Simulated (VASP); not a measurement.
## A VASP 6.6.1 single-point calculation on MgS

INCAR

```
SIGMA = 0.02
IBRION = -1
ENCUT = 520
NELM = 4
EDIFF = 1E-7
ISMEAR = -1
LREAL = .FALSE.
LASPH = .TRUE.
PREC = Accurate
GGA = PE
NSW = 0
ISIF = 2
LWAVE = .FALSE.
NBANDS = 11
LCHARG = .FALSE.
```

KPOINTS

```
KPOINTS created by Atomic Simulation Environment
0
Gamma
8 8 8
0 0 0
```

POSCAR

```
Mg S
 1.0000000000000000
     0.0000000000000000    2.6893329989999999    3.0092187957999998
     2.6893329989999999    0.0000000000000000    3.0092187957999998
     2.6893329989999999    2.6893329989999999    0.0000000000000000
 Mg  S
   1   1
Cartesian
  0.0000000000000000  0.0000000000000000  0.0000000000000000
  1.3446664994999997  1.3446664994999997  1.5046093978999997
```

The recommended PBE PAW datasets give the neutral cell 8 valence electrons.

Command

```
mpirun -np 1 vasp_std
```

OSZICAR

```
N       E                     dE             d eps       ncg     rms          rms(c)
DAV:   1     0.238320684515E+02    0.23832E+02   -0.35375E+03  1322   0.586E+02
DAV:   2    -0.705748053904E+01   -0.30890E+02   -0.29288E+02  1620   0.991E+01
DAV:   3    -0.892049064869E+01   -0.18630E+01   -0.18602E+01  1632   0.262E+01
DAV:   4    -0.893478412093E+01   -0.14293E-01   -0.14292E-01  1606   0.275E+00
   1 F= -.89347841E+01 E0= -.89347841E+01  d E =-.255008E-10
```

Standard output (part)

```
POSCAR found type information on POSCAR MgS
 POSCAR found :  2 types and       2 ions
 LDA part: xc-table for (Slater+PW92), standard interpolation
 POSCAR, INCAR and KPOINTS ok, starting setup
 WAVECAR not read
 entering main loop
|     The electronic self-consistency was not achieved in the given           |
|     number of steps (NELM). The forces and other quantities evaluated       |
|     might not be reliable so examine the results carefully. If you find     |
|     spurious results, we suggest increasing NELM, if you were close to      |
|     convergence or switching to a different ALGO or adjusting the           |
|     density mixing parameters otherwise.                                    |
```

It didn't converge.

The fault: too few electronic steps.

The run took about 10 s on one core of a shared host (Intel Xeon Platinum 8488C) and held 0.16 GiB at most.
